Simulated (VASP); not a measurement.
# SnGe2: structure and properties in VASP

Wanted: the relaxed cell of SnGe2 and its properties. The steps: rough relaxation of the start cell, relaxing cell and atoms (PBEsol), second relaxation, single point with fields (PBEsol), bands along the symmetry lines (PBEsol), total and projected DOS (PBEsol), band structure (PBEsol + SOC), band structure (TB-mBJ) and elastic constants (PBEsol). The cell is invented: it takes the structure of a Materials Project entry for CaGe2 (space group 166 there), with some of its atoms replaced by other elements, volume scaled by an estimate. It may not be a known or stable phase. The atoms of the start are displaced at random from the sites of a R-3m cell.

Method: PBEsol; plane waves and PAW (Sn_d, Ge_d), in the first sound run; inputs show where later runs differ, in VASP 6.6.1.

## (1) The structure

Before any relaxation, the start is as follows. The structure is monoclinic, space group Cm (No. 8). That holds within 0.01 Å; VASP, at its tighter tolerance, finds 1 operation. The conventional cell has a = 7.001 Å, b = 4.042 Å, c = 5.824 Å, α = 90.00°, β = 113.62°, γ = 90.00°. Sn has 8 Ge at 3.13 to 3.25 Å nearest. Ge has 3 Ge at 2.58 to 2.60 Å and 4 Sn at 3.15 to 3.21 Å nearest. Nearest to Ge lie 3 Ge at 2.58 to 2.60 Å and 4 Sn at 3.13 to 3.25 Å. It derives from CaGe2. It takes the structure of a Materials Project entry for CaGe2 (space group 166 there), with some of its atoms replaced by other elements, volume scaled by an estimate. Farther neighbours are not listed. That group holds within 0.01 Å; judged at 0.001 Å it is P1 (No. 1).

Coordinates:

```
Sn Ge
1.0
     2.02108    1.16687    5.33578
    -2.02108    1.16687    5.33578
     0.00000   -2.33375    5.33578
Sn Ge
1 2
Direct
  0.99860 0.00057 0.99716
  0.79806 0.79782 0.79889
  0.20203 0.20361 0.19968
```

## (2) Rough relaxation of the start cell

The start is only an estimate, so a cheap relaxation brings it near a minimum before any careful run. PBEsol restores the gradient expansion of exchange and is tuned for the cells of solids.

Contents of INCAR:

```
SYSTEM = SnGe2
PREC = Normal
ENCUT = 410
EDIFF = 1E-05
NELM = 60
ISMEAR = 0
SIGMA = 0.05
LREAL = .FALSE.
ALGO = Fast
GGA = PS
NBANDS = 27
LORBIT = 11
LWAVE = .FALSE.
LCHARG = .FALSE.
IBRION = 2
NSW = 40
ISIF = 3
EDIFFG = -0.04
```

Contents of POSCAR:

```
SnGe2
1.0
    2.0210840000      1.1668740000      5.3357840000
   -2.0210840000      1.1668740000      5.3357840000
    0.0000000000     -2.3337470000      5.3357840000
Sn Ge
1 2
Direct
   -0.0014010000      0.0005660000     -0.0028420000
    0.7980630000      0.7978230000      0.7988940000
    0.2020330000      0.2036130000      0.1996780000
```

Contents of KPOINTS:

```
Automatic mesh
0
Gamma
5 5 5
0 0 0
```

Potentials, in the order of the species: Sn_d and Ge_d (PBE family, release 64).

Launch:

```
$ mpirun -np 1 vasp_std
```

Log:

```text
[banner, memory and clock lines left out]
running    1 mpi-ranks, on    1 nodes
 distrk:  each k-point on    1 cores,    1 groups
 distr:  one band on    1 cores,    1 groups

 POSCAR found type information on POSCAR SnGe
 POSCAR found :  2 types and       3 ions
|                                                                             |
|               ----> ADVICE to this user running VASP <----                  |
|                                                                             |
|     You enforced a specific xc type in the INCAR file but a different       |
|     [... a line on the potential file left out ...]
|     I HOPE YOU KNOW WHAT YOU ARE DOING!                                     |
|                                                                             |

 LDA part: xc-table for (Slater+PW92), standard interpolation
 POSCAR, INCAR and KPOINTS ok, starting setup
 FFT: planning ... GRIDC
 FFT: planning ... GRID_SOFT
 FFT: planning ... GRID
 WAVECAR not read
 entering main loop
       N       E                     dE             d eps       ncg     rms          rms(c)
DAV:   1     0.313751333339E+03    0.31375E+03   -0.19243E+04  3661   0.322E+03
DAV:   2     0.364090944681E+02   -0.27734E+03   -0.27250E+03  3418   0.614E+02
DAV:   3    -0.115099202717E+02   -0.47919E+02   -0.47494E+02  3866   0.182E+02
DAV:   4    -0.136444259365E+02   -0.21345E+01   -0.21302E+01  3866   0.454E+01
DAV:   5    -0.136964300286E+02   -0.52004E-01   -0.51999E-01  4387   0.705E+00    0.274E+00
RMM:   6    -0.135277204720E+02    0.16871E+00   -0.15656E-01  3766   0.287E+00    0.151E+00
RMM:   7    -0.135017775166E+02    0.25943E-01   -0.79153E-02  3748   0.215E+00    0.439E-01
RMM:   8    -0.134996781660E+02    0.20994E-02   -0.14611E-02  3897   0.111E+00    0.947E-02
RMM:   9    -0.134994608570E+02    0.21731E-03   -0.40358E-03  4149   0.555E-01    0.705E-02
RMM:  10    -0.134995201366E+02   -0.59280E-04   -0.11380E-03  4827   0.286E-01    0.289E-02
RMM:  11    -0.134995502919E+02   -0.30155E-04   -0.26786E-04  3912   0.114E-01    0.678E-03
RMM:  12    -0.134995556265E+02   -0.53346E-05   -0.66179E-05  3104   0.597E-02
   1 F= -.13499556E+02 E0= -.13498887E+02  d E =-.134996E+02
 curvature:   0.00 expect dE= 0.000E+00 dE for cont linesearch  0.000E+00
 trial: gam= 0.00000 g(F)=  0.109E-02 g(S)=  0.961E-01 ort = 0.000E+00 (trialstep = 0.100E+01)
 search vector abs. value=  0.972E-01
 bond charge predicted
       N       E                     dE             d eps       ncg     rms          rms(c)
DAV:   1    -0.157512642269E+02   -0.22517E+01   -0.34793E+01  4304   0.837E+01    0.864E+00
RMM:   2    -0.140121090307E+02    0.17392E+01   -0.28845E+00  3776   0.217E+01    0.411E+00
RMM:   3    -0.135626044239E+02    0.44950E+00   -0.10475E+00  3695   0.114E+01    0.944E-01
RMM:   4    -0.135394415157E+02    0.23163E-01   -0.15740E-01  4103   0.380E+00    0.493E-01
RMM:   5    -0.135431015432E+02   -0.36600E-02   -0.39964E-02  4535   0.161E+00    0.185E-01
RMM:   6    -0.135436681632E+02   -0.56662E-03   -0.10925E-02  4284   0.858E-01    0.548E-02
RMM:   7    -0.135440494747E+02   -0.38131E-03   -0.43515E-03  4726   0.445E-01    0.274E-02
RMM:   8    -0.135442258774E+02   -0.17640E-03   -0.19093E-03  3853   0.231E-01    0.223E-02
RMM:   9    -0.135443073190E+02   -0.81442E-04   -0.87982E-04  3316   0.165E-01    0.147E-02
RMM:  10    -0.135443560250E+02   -0.48706E-04   -0.54004E-04  3071   0.116E-01    0.148E-02
RMM:  11    -0.135443804952E+02   -0.24470E-04   -0.24545E-04  2933   0.719E-02    0.235E-02
RMM:  12    -0.135443870772E+02   -0.65820E-05   -0.13421E-04  2826   0.675E-02    0.128E-02
RMM:  13    -0.135443921870E+02   -0.51099E-05   -0.68616E-05  2803   0.372E-02
   2 F= -.13544392E+02 E0= -.13543448E+02  d E =-.448366E-01
[... from here on, the cycles between the ionic steps are left out ...]
   3 F= -.13544540E+02 E0= -.13543472E+02  d E =-.449846E-01
   4 F= -.13544544E+02 E0= -.13543526E+02  d E =-.449887E-01
   5 F= -.13556227E+02 E0= -.13555530E+02  d E =-.116823E-01
   6 F= -.13564615E+02 E0= -.13563250E+02  d E =-.200704E-01
   7 F= -.13567416E+02 E0= -.13566429E+02  d E =-.228715E-01
   8 F= -.13569245E+02 E0= -.13568014E+02  d E =-.247010E-01
   9 F= -.13569422E+02 E0= -.13568163E+02  d E =-.248781E-01
  10 F= -.13569523E+02 E0= -.13568295E+02  d E =-.249790E-01
  11 F= -.13569509E+02 E0= -.13568266E+02  d E =-.249642E-01
 curvature:  -1.20 expect dE=-0.472E-03 dE for cont linesearch -0.825E-04
 ZBRENT: accuracy reached
 trial: gam=-0.06356 g(F)=  0.246E-03 g(S)=  0.148E-03 ort = 0.106E-02 (trialstep = 0.153E+01)
 search vector abs. value=  0.325E-03
 bond charge predicted
       N       E                     dE             d eps       ncg     rms          rms(c)
DAV:   1    -0.135742035636E+02   -0.46977E-02   -0.15870E-01  4925   0.434E+00    0.396E-01
RMM:   2    -0.135709845646E+02    0.32190E-02   -0.69262E-03  3879   0.104E+00    0.214E-01
RMM:   3    -0.135697241563E+02    0.12604E-02   -0.30013E-03  3804   0.595E-01    0.343E-02
RMM:   4    -0.135697332922E+02   -0.91359E-05   -0.66233E-04  4290   0.249E-01    0.194E-02
RMM:   5    -0.135697504570E+02   -0.17165E-04   -0.21502E-04  4277   0.118E-01    0.155E-02
RMM:   6    -0.135697521987E+02   -0.17417E-05   -0.41418E-05  2946   0.574E-02
  12 F= -.13569752E+02 E0= -.13568574E+02  d E =-.243659E-03
 trial-energy change:   -0.000244  1 .order   -0.000314   -0.000500   -0.000128
 step:   2.0566(harm=  2.0566)  dis= 0.00307  next Energy=   -13.569845 (dE=-0.336E-03)
 reached required accuracy - stopping structural energy minimisation
```

Run time: 6 min. Hardware: 1 MPI rank of AMD EPYC 9R14 (Zen 4), shared host; peak memory 0.2 GiB.

The logs omit lines about the potential files and the build; timing stands in the text.

OUTCAR, selected parts (step 2):

```text
ion  position               nearest neighbor table
   1  0.999  0.001  0.997-   3 3.13   3 3.13   3 3.13   2 3.15   2 3.16   2 3.16   2 3.21   3 3.25

  LATTYP: Found a trigonal (rhomboedric) cell.
 ALAT       =     5.8238274667
 COS(alpha) =     0.7591304623

 Subroutine GETGRP returns: Found  1 space group operations
 (whereof  1 operations were pure point group operations)

The static configuration has the point symmetry C_1 .

 Found     63 irreducible k-points:

   k-points           NKPTS =     63   k-points in BZ     NKDIM =     63   number of bands    NBANDS=     27

   dimension x,y,z NGX =    30 NGY =   30 NGZ =   30
   dimension x,y,z NGXF=    60 NGYF=   60 NGZF=   60

   ENCUT  =  410.0 eV  30.13 Ry    5.49 a.u.   9.62  9.62  9.62*2*pi/ulx,y,z

   NELECT =      42.0000    total number of electrons

 k-points in reciprocal lattice and weights: Automatic mesh
   0.00000000  0.00000000  0.00000000       0.008
   0.20000000  0.00000000  0.00000000       0.016
   0.00000000  0.20000000  0.00000000       0.016
   0.00000000  0.00000000  0.20000000       0.016
   0.40000000  0.00000000  0.00000000       0.016
   0.00000000  0.40000000  0.00000000       0.016
  -0.00000000 -0.00000000  0.40000000       0.016
   0.20000000  0.20000000  0.00000000       0.016
  -0.20000000  0.00000000 -0.20000000       0.016
[...]
0.40000000 -0.40000000  0.40000000       0.016
   0.40000000  0.40000000 -0.40000000       0.016

 average (electrostatic) potential at core
       1-100.3998       2 -72.4153       3 -72.4147

 E-fermi :   6.5387

 k-point     1 :       0.0000    0.0000    0.0000
  band No.  band energies     occupation
    ...
     16      -5.9589      2.00000
     17      -0.1807      2.00000
     18       0.0961      2.00000
     19       6.4229      1.99895
     20       6.4290      1.99808
     21       6.7671      0.00000
     22       8.9334      0.00000
     23       8.9474      0.00000
     24       9.4439      0.00000
     25      10.0676      0.00000
    ...

 k-point     2 :       0.2000    0.0000    0.0000
  band No.  band energies     occupation
    ...
     17      -0.3041      2.00000
     18       0.9155      2.00000
     19       3.1039      2.00000
     20       5.6641      2.00000
     21       5.8597      2.00000
     22       8.0074      0.00000
     23       8.1029      0.00000
     24      10.4829      0.00000
     25      10.9655      0.00000
     26      11.6853      0.00000
    ...

 k-point     3 :       0.0000    0.2000    0.0000
  band No.  band energies     occupation
    ...
     17      -0.3057      2.00000
     18       0.9174      2.00000
     19       3.1028      2.00000
     20       5.6654      2.00000
     21       5.8553      2.00000
     22       8.0103      0.00000
     23       8.1053      0.00000
     24      10.4843      0.00000
     25      10.9684      0.00000
     26      11.6827      0.00000
    ...

  Total        0.0413279      0.0527961     -0.0400743      0.0016726      0.0076357     -0.0028684
  in kB        0.9604816      1.2270076     -0.9313459      0.0388724      0.1774575     -0.0666636
  external PRESSURE =       0.4187144 kB  Pullay stress =       0.0000000 kB

  energy-cutoff  :      410.00
  volume of cell :       68.94
      direct lattice vectors                 reciprocal lattice vectors
     1.954891209  1.125727897  5.212433300     0.255854412  0.147796867  0.063972694
    -1.953512793  1.125852727  5.211869900    -0.255863425  0.147780528  0.064043889
     0.000797457 -2.258041879  5.213591306    -0.000018638 -0.295495774  0.063825137

 POSITION                                       TOTAL-FORCE (eV/Angst)
 -----------------------------------------------------------------------------------
      1.95263     -1.12773     10.41852         0.000743     -0.000729     -0.000586
      0.00033     -0.00305     12.40399        -0.003902      0.010597     -0.008453
     -0.00156      0.00243      3.22277         0.003159     -0.009868      0.009039
 -----------------------------------------------------------------------------------
    total drift:                               -0.000910      0.001051     -0.004611

  FREE ENERGIE OF THE ION-ELECTRON SYSTEM (eV)
  ---------------------------------------------------
  free  energy   TOTEN  =       -13.5697521987 eV

  energy  without entropy=      -13.5673965863  energy(sigma->0) =      -13.56857439

 reached required accuracy - stopping structural energy minimisation

 total charge
# of ion       s       p       d       tot
------------------------------------------
    1        1.312   0.851   9.991  12.154
    2        1.185   1.100  10.018  12.303
    3        1.185   1.101  10.018  12.304
--------------------------------------------------
tot          3.682   3.051  30.028  36.761

[... 3 further parts left out ...]
```

The k-mesh is coarse for a metal. This relaxation is a rough one on cheap settings, only to bring the start near its minimum. The PAW data sets were made with PBE, which is usual practice but a small mismatch for other functionals. After so large a change of volume the plane waves of the start cell no longer fit, so the final stress carries a basis-set error.

Step by step:

| step | energy less that of the first step (eV) | largest force (eV/Å) | pressure (GPa) | volume (Å³) |
| --- | --- | --- | --- | --- |
| 1 | 0.0000 | 0.1159 | -2.99 | 75.50 |
| 2 | -0.0448 | 0.4215 | 0.37 | 70.48 |
| 3 | -0.0450 | 0.4067 | -0.06 | 70.83 |
| 4 | -0.0450 | 0.3993 | 0.10 | 70.68 |
| 5 | -0.0567 | 0.2752 | 0.10 | 70.16 |
| 6 | -0.0651 | 0.1640 | 0.00 | 69.48 |
| 7 | -0.0679 | 0.0767 | 0.12 | 68.12 |
| 8 | -0.0697 | 0.0452 | 0.03 | 68.54 |
| 9 | -0.0699 | 0.0613 | 0.26 | 68.82 |
| 10 | -0.0700 | 0.0338 | 0.13 | 68.71 |
| 11 | -0.0700 | 0.0544 | 0.06 | 68.76 |
| 12 | -0.0702 | 0.0141 | 0.04 | 68.94 |

```
     cell as run  before  after  change
           a (Å)   5.824  5.680  -2.5 %
           b (Å)   5.824  5.679  -2.5 %
           c (Å)   5.824  5.682  -2.4 %
           α (°)   40.61  40.24  -0.9 %
           β (°)   40.61  40.23  -0.9 %
           γ (°)   40.61  40.25  -0.9 %
volume (Å³/atom)   25.17  22.98  -8.7 %
```

The atoms that moved most (Å, as changes of fractional coordinates times the final cell):

```csv
atom,dx,dy,dz,length
Ge2,-0.002,0.004,-0.079,0.079
Ge3,0.001,-0.003,0.067,0.068
Sn1,0.001,-0.001,0.012,0.012
```

The relaxed structure:

```xyz
3
Lattice="1.9549 1.1257 5.2124 -1.9535 1.1259 5.2119 0.0008 -2.2580 5.2136" Properties=species:S:1:pos:R:3 pbc="T T T"
Sn   -0.0031    0.0046   -0.0075
Ge    0.0003   -0.0030   12.4040
Ge   -0.0016    0.0024    3.2228
```

This step gave:

- electrons: 42
- bands: 27
- irreducible k-points: 63
- symmetry operations: 1
- free energy (TOTEN): -13.57 eV
- energy at zero smearing: -13.57 eV
- Fermi energy: 6.539 eV
- pressure: 0.04187 GPa
- metallic, judged on the points sampled: yes
- SCF cycles over all ionic steps: 90

It ends with a largest force of 0.014 eV/Å and a pressure of 0.04 GPa.

[end of part 1 of 5]

[Lines on the potential files, build, host, timing and source positions are cut from VASP's logs without a mark.]

[Logs are printed without paths, hosts, clocks, repeated set-up lines and the standing remarks that a program may print on its own settings, such as how far it seeks lower states.]

[Hosts, paths, dates, database ids (printed as entryN), source tags and the programs' standing remarks are cut or masked in the printed files.]

[A measured line is paired with the nearest computed mode of its activity, which favours agreement.]

[In band tables of VASP the shares of atoms and orbitals are scaled to a sum of 1 inside the atoms' spheres.]
